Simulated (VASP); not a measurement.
# BI₃: screened Coulomb integrals of an active space by constrained RPA

BI₃, molecule in box, 4 atoms in the cell. PBE, constrained RPA for the effective Coulomb interaction; PAW potentials I_GW, B_GW (PBE set).

Room added around the molecule (Å): 8; Target states: HOMO-2 to LUMO+1; Empty bands asked for: 387; Cutoff of the response function (eV): 80.

## Input

INCAR.step1:
```
SYSTEM = BI3
ALGO = Normal
EDIFF = 1E-7
ENCUT = 420
GGA = PE
ISMEAR = -1
LASPH = .True.
LCHARG = .False.
LWAVE = .True.
NELM = 150
PREC = Accurate
SIGMA = 0.02
```

INCAR.step2, as INCAR.step1 but for:
```
- NELM = 150
+ LOPTICS = .True.
+ NBANDS = 399
+ NELM = 40
+ NELMIN = 12
```

INCAR.step3:
```
ALGO = CRPA
ENCUT = 420
ENCUTGW = 80
GGA = PE
ISMEAR = -1
LASPH = True
LCHARG = False
LOCALIZED_BASIS = BLOCH
LWAVE = False
NBANDS = 400
NCRPA_BANDS = 10 11 12 13 14
NTARGET_STATES = 10 11 12 13 14
PREC = Accurate
PRECFOCK = Fast
SIGMA = 0.02
```

KPOINTS:
```
k-points
0
Gamma
  1 1 1
```

POSCAR:
```
BI3
1.0
   11.1900000000      0.0000000000      0.0000000000
    0.0000000000     10.2600000000      0.0000000000
    0.0000000000      0.0000000000     11.2200000000
I B
3 1
Direct
    0.3576720300      0.4590448300      0.6433199700
    0.6423279700      0.3897368400      0.4966265600
    0.4275558600      0.6102631600      0.3566800300
    0.4758489700      0.4863450300      0.4988725500
```

Commands (each step's output is kept before the next begins):
```
cat potpaw_PBE.64/I_GW/POTCAR potpaw_PBE.64/B_GW/POTCAR > POTCAR
cp INCAR.step1 INCAR
mpirun -np 4 vasp_std > vasp.out
cp INCAR.step2 INCAR
mpirun -np 4 vasp_std > vasp.out
cp INCAR.step3 INCAR
mpirun -np 4 vasp_std > vasp.out
```

## Result

- Screened Coulomb integral, mean over all pairs of target states (eV): 4.95
- Bare Coulomb integral, mean over all pairs (eV): 6.19

Target levels:

| Band | Energy (eV) | Occupation |
|---|---|---|
| 10 | -6.06 | 1.00 |
| 11 | -6.06 | 1.00 |
| 12 | -5.39 | 1.00 |
| 13 | -2.37 | 0.00 |
| 14 | -1.05 | 0.00 |

Screened density-density integrals (eV):

| Band | 10 | 11 | 12 | 13 | 14 |
|---|---|---|---|---|---|
| 10 | 5.81 | 4.55 | 4.90 | 5.01 | 4.68 |
| 11 | 4.55 | 5.81 | 4.90 | 5.01 | 4.66 |
| 12 | 4.90 | 4.90 | 5.26 | 4.82 | 4.69 |
| 13 | 5.01 | 5.01 | 4.82 | 5.71 | 4.96 |
| 14 | 4.68 | 4.66 | 4.69 | 4.96 | 4.78 |

Screened exchange integrals (eV):

| Band | 10 | 11 | 12 | 13 | 14 |
|---|---|---|---|---|---|
| 10 | 5.81 | 0.63 | 0.15 | 0.40 | 0.09 |
| 11 | 0.63 | 5.81 | 0.15 | 0.40 | 0.09 |
| 12 | 0.15 | 0.15 | 5.26 | 0.06 | 0.12 |
| 13 | 0.40 | 0.40 | 0.06 | 5.71 | 0.36 |
| 14 | 0.09 | 0.09 | 0.12 | 0.36 | 4.78 |

Bare density-density integrals (eV):

| Band | 10 | 11 | 12 | 13 | 14 |
|---|---|---|---|---|---|
| 10 | 7.54 | 5.29 | 6.01 | 6.17 | 5.67 |
| 11 | 5.29 | 7.53 | 6.02 | 6.17 | 5.65 |
| 12 | 6.01 | 6.02 | 6.52 | 5.85 | 5.67 |
| 13 | 6.17 | 6.17 | 5.85 | 8.51 | 6.74 |
| 14 | 5.67 | 5.65 | 5.67 | 6.74 | 6.12 |

Limits: bands 10 and 11 have equal energies, and equal levels are mixed arbitrarily, so single integrals with them aren't fixed; another level lies only 0.03 eV from the targets, so small changes of the settings can swap it in.

VASP 6.6.1 took 205 s on 4 cores (Intel Xeon Platinum 8259CL @ 2.50GHz (Skylake/Cascade Lake)), a shared host.
